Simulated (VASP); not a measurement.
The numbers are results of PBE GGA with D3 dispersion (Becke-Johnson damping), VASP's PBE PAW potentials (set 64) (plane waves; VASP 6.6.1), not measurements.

A VASP calculation is set up with these files.

File KPOINTS:
```
Automatic mesh
0
Gamma
12 12 1
0 0 0
```

**POSCAR**
```
SnS2, 4 layers
1
    3.6608764527    -0.0000000000    -0.0000000000
   -1.8304382263     3.1704122953     0.0000000000
    0.0000000000     0.0000000000    36.4325493125
S Sn
8 4
Direct
  0.6666670000   0.3333330000   0.2178157259
  0.3333330000   0.6666670000   0.2993158432
  0.6666670000   0.3333330000   0.3788067467
  0.3333330000   0.6666670000   0.4602130038
  0.6666670000   0.3333330000   0.5397869962
  0.3333330000   0.6666670000   0.6211932533
  0.6666670000   0.3333330000   0.7006841568
  0.3333330000   0.6666670000   0.7821842741
  0.0000000000   0.0000000000   0.2585728350
  0.0000000000   0.0000000000   0.4195099168
  0.0000000000   0.0000000000   0.5804900832
  0.0000000000   1.0000000000   0.7414271650
```

**INCAR**
```
SYSTEM = SnS2, 4 layers
PREC = Normal
ENCUT = 400
EDIFF = 1E-6
NELM = 100
ALGO = Normal
LREAL = .FALSE.
LASPH = .TRUE.
ISMEAR = 0
SIGMA = 0.05
GGA = PE
IVDW = 12
LMAXMIX = 4
LWAVE = .FALSE.
LCHARG = .FALSE.
NELMIN = 4
SYMPREC = 1E-4
LVHAR = .TRUE.
LORBIT = 11
```

POTCAR, in this order: S Sn (PBE.64 set). Program: vasp_std. Read from the step before: WAVECAR.

The resulting files:

**OUTCAR**
```
 ion  position               nearest neighbor table
   1  0.667  0.333  0.218-   9 2.58   9 2.58   9 2.58
   2  0.333  0.667  0.299-   9 2.58   9 2.58   9 2.58
   3  0.667  0.333  0.379-  10 2.58  10 2.58  10 2.58
   4  0.333  0.667  0.460-  10 2.58  10 2.58  10 2.58
   5  0.667  0.333  0.540-  11 2.58  11 2.58  11 2.58
   6  0.333  0.667  0.621-  11 2.58  11 2.58  11 2.58
   7  0.667  0.333  0.701-  12 2.58  12 2.58  12 2.58
   8  0.333  0.667  0.782-  12 2.58  12 2.58  12 2.58
   9  0.000  0.000  0.259-   2 2.58   2 2.58   2 2.58   1 2.58   1 2.58   1 2.58
  10  0.000  0.000  0.420-   4 2.58   3 2.58   4 2.58   4 2.58   3 2.58   3 2.58
  11  0.000  0.000  0.580-   5 2.58   6 2.58   5 2.58   5 2.58   6 2.58   6 2.58
  12  0.000  0.000  0.741-   7 2.58   7 2.58   7 2.58   8 2.58   8 2.58   8 2.58
  LATTYP: Found a hexagonal cell.
 ALAT       =     3.6608764527
 C/A-ratio  =     9.9518652932
 Subroutine PRICEL returns:
 Original cell was already a primitive cell.
 Subroutine GETGRP returns: Found 12 space group operations
The static configuration has the point symmetry D_3d.
The dynamic configuration has the point symmetry D_3d.
 Subroutine INISYM returns: Found 12 space group operations
 Subroutine IBZKPT returns following result:
 Found     19 irreducible k-points:

 Following reciprocal coordinates:
            Coordinates               Weight
  0.000000  0.000000  0.000000      1.000000
  0.083333 -0.000000  0.000000      6.000000
  0.166667 -0.000000  0.000000      6.000000
  0.250000 -0.000000  0.000000      6.000000
  0.333333 -0.000000  0.000000      6.000000
  0.416667  0.000000  0.000000      6.000000
  0.500000 -0.000000  0.000000      3.000000
  0.083333  0.083333  0.000000      6.000000
  0.166667  0.083333  0.000000     12.000000
  0.250000  0.083333  0.000000     12.000000
  0.333333  0.083333  0.000000     12.000000
  0.416667  0.083333  0.000000     12.000000
  0.166667  0.166667  0.000000      6.000000
...
```

File OSZICAR:
```
       N       E                     dE             d eps       ncg     rms          rms(c)
DAV:   1    -0.528212638977E+02   -0.52821E+02   -0.11990E-03  1664   0.422E-01    0.197E-03
DAV:   2    -0.528212640590E+02   -0.16126E-06   -0.28234E-07  1134   0.323E-03    0.109E-03
DAV:   3    -0.528212640522E+02    0.67075E-08   -0.11837E-07  1105   0.187E-03    0.429E-04
DAV:   4    -0.528212640400E+02    0.12214E-07   -0.41147E-08  1105   0.105E-03
   1 F= -.56442175E+02 E0= -.56442175E+02  d E =-.202409E-13
```

OUTCAR:
```
------------------------ aborting loop because EDIFF is reached ----------------------------------------
 Edisp (eV)   -3.62091
  FORCE on cell =-STRESS in cart. coord.  units (eV):
  Direction    XX          YY          ZZ          XY          YZ          ZX
  --------------------------------------------------------------------------------------
  Total      -0.05107    -0.05107    -0.48608    -0.00000     0.00000    -0.00000
  in kB      -0.19352    -0.19352    -1.84175    -0.00000     0.00000    -0.00000
  external pressure =       -0.74 kB  Pullay stress =        0.00 kB
  volume of cell :      422.85
      direct lattice vectors                 reciprocal lattice vectors
     3.660876453  0.000000000  0.000000000     0.273158631  0.157708195  0.000000000
    -1.830438226  3.170412295  0.000000000     0.000000000  0.315416390  0.000000000
     0.000000000  0.000000000 36.432549313     0.000000000  0.000000000  0.027447983
  FREE ENERGIE OF THE ION-ELECTRON SYSTEM (eV)
  ---------------------------------------------------
  free  energy   TOTEN  =       -56.4421753078 eV

  energy  without entropy=      -56.4421753078  energy(sigma->0) =      -56.44217531

 total charge

# of ion       s       p       d       tot
------------------------------------------
    1        1.365   2.334   0.000   3.698
    2        1.367   2.332   0.000   3.699
    3        1.367   2.332   0.000   3.699
    4        1.367   2.332   0.000   3.700
    5        1.367   2.332   0.000   3.700
    6        1.367   2.332   0.000   3.699
    7        1.367   2.332   0.000   3.699
    8        1.365   2.334   0.000   3.698
    9        1.231   1.550   0.390   3.170
   10        1.233   1.552   0.390   3.176
   11        1.233   1.552   0.390   3.176
   12        1.231   1.550   0.390   3.170
--------------------------------------------------
tot         15.862  24.863   1.560  42.286
```
(Selected blocks of OUTCAR.)

The cell is a sheet with vacuum, built from SnS2 (1T layered).
